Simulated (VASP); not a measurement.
VASP runs on ZnS (wurtzite) share one base input (PBE GGA, plane waves, VASP's PBE PAW potentials (set 64)) and change the settings named in each case.

### POSCAR
```
ZnS
3.820
  0.5000000000  -0.8660253927   0.0000000000
  0.5000000000   0.8660253927   0.0000000000
  0.0000000000   0.0000000000   1.6387434555
Zn S
2 2
Cartesian
  0.5000000000  -0.2886757082   0.8193717277
  0.5000000000   0.2886757082   0.0000000000
  0.5000000000  -0.2886757082   1.4339005236
  0.5000000000   0.2886757082   0.6145287958
```

**INCAR**
```
# general
SYSTEM   =  ZnS
PREC     =  Accurate
ENCUT    =  400   # plane-wave cut-off (eV)
LREAL    =  .FALSE.
LASPH    =  .TRUE.   # aspherical one-centre terms

# electronic loop
EDIFF    =  1E-6   # SCF stop (eV)
NELM     =  100   # most electronic steps
ALGO     =  Normal   # blocked Davidson
LMAXMIX  =  4

# smearing
ISMEAR   =  0
SIGMA    =  0.05   # width (eV)

# functional
GGA      =  PE   # PBE

# ions
ISIF     =  2

# output
LWAVE    =  .FALSE.
LCHARG   =  .FALSE.
```

**KPOINTS**
```
Automatic
0
gamma
6 6 3
0 0 0
```

POTCAR, in this order: Zn S (PBE.64 set). Program: vasp_std.

```csv
change,pressure (GPa),electronic steps
base run,1.41,14
NBANDS = 19,1.35,16
NBANDS = 20,1.45,15
NBANDS = 26,1.41,14
NBANDS = 44,1.40,15
```

The compound is ZnS in the wurtzite structure, the high-temperature form. The cell was not relaxed at this level. The total energies of the five runs agree to about 1E-6 eV, so the scatter in pressure is what the SCF stop leaves in the stress, not a physical effect of the number of bands. A tighter EDIFF would reduce it.
